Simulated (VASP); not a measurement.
A 63-atom supercell of BN (zinc blende) holds O on the N site with a neighbouring B vacancy in charge state +0. It is relaxed twice: without spin polarisation (moment 0), and spin-polarised with the total moment held at 2 μB. Computed with PBE GGA, VASP's PBE PAW potentials (set 64) (plane waves; VASP). Numerical set-up: PREC = Normal, LREAL = Auto, ISYM = 0, EDIFF = 1E-5, 400 eV cut-off, 1×1×1 Γ-centred mesh, Gaussian smearing of 0.050 eV, potentials B N O.

The supercell is sampled at Γ alone, which is coarse: total energies, pressure and levels can be off, energies of defects by several tenths of an eV.

Question: Which of the two runs ends lower in energy, and by how much?

Answer: The state with 2 μB lies lower, by 0.44 eV. The run without spin polarisation has partly filled levels at the Fermi level, so it is no true singlet, and the difference is not a singlet–triplet splitting. An open-shell singlet was not tried.

The cell is a supercell with a defect, built from BN (zinc blende).
